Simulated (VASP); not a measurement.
Data:

```xyz
8
Lattice="5.9240 0.0000 0.0000 -2.9620 5.1304 0.0000 0.0000 0.0000 24.4237" Properties=species:S:1:pos:R:3 pbc="T T T"
Na     2.9620     1.7101     8.1480
Na     0.0000     3.4202     9.3602
Na     0.0000     0.0000    10.2732
Na     2.9620     1.7101    11.5731
Na     0.0000     3.4202    12.8505
Na     0.0000     0.0000    14.1504
Na     2.9620     1.7101    15.0635
Na     0.0000     3.4202    16.2757
```

Method: PBE GGA, VASP's PBE PAW potentials (set 64) (plane waves; VASP). Numerical set-up: PREC = Normal, 400 eV cut-off, 6×6×1 Γ-centred mesh, first-order Methfessel-Paxton smearing of 0.10 eV, potentials Na_pv.

Question: What does the run give for the energy per atom (σ→0), band gap (on the k-mesh) with the smallest direct gap where there is one?

Answer: 
- band gap (on the k-mesh) = none (metal, semimetal or under 0.01 eV)
- energy per atom (σ→0) = -1.190 eV/atom

The cell is a thin slab with vacuum, built from Na (bcc): (111) face.
